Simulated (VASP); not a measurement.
Consider the following.

```yaml
crystal:
  lattice:
    - [3.66825, 0.00000, 0.00000]
    - [-1.83413, 3.17680, 0.00000]
    - [0.00000, 0.00000, 20.09191]
  atoms:
    - { symbol: S, position: [0.66667, 0.33333, 0.42710] }
    - { symbol: S, position: [0.33333, 0.66667, 0.57290] }
    - { symbol: Sn, position: [0.00000, 0.00000, 0.50000] }
```

Method: r2SCAN meta-GGA, VASP's PBE PAW potentials (set 64) (plane waves; VASP 6.6.1). Settings: PREC = Normal, 400 eV cut-off, 12×12×1 Γ-centred mesh, Gaussian smearing of 0.050 eV, potentials S Sn_d.

Task: What does the run give for the energy per atom (σ→0)?

Result: 
| Property | Value |
|---|---|
| energy per atom (σ→0) | -14.063 eV/atom |

The absolute energy has meaning only against runs of the same code, potentials and settings.

The cell is a sheet with vacuum, built from SnS2 (1T layered).
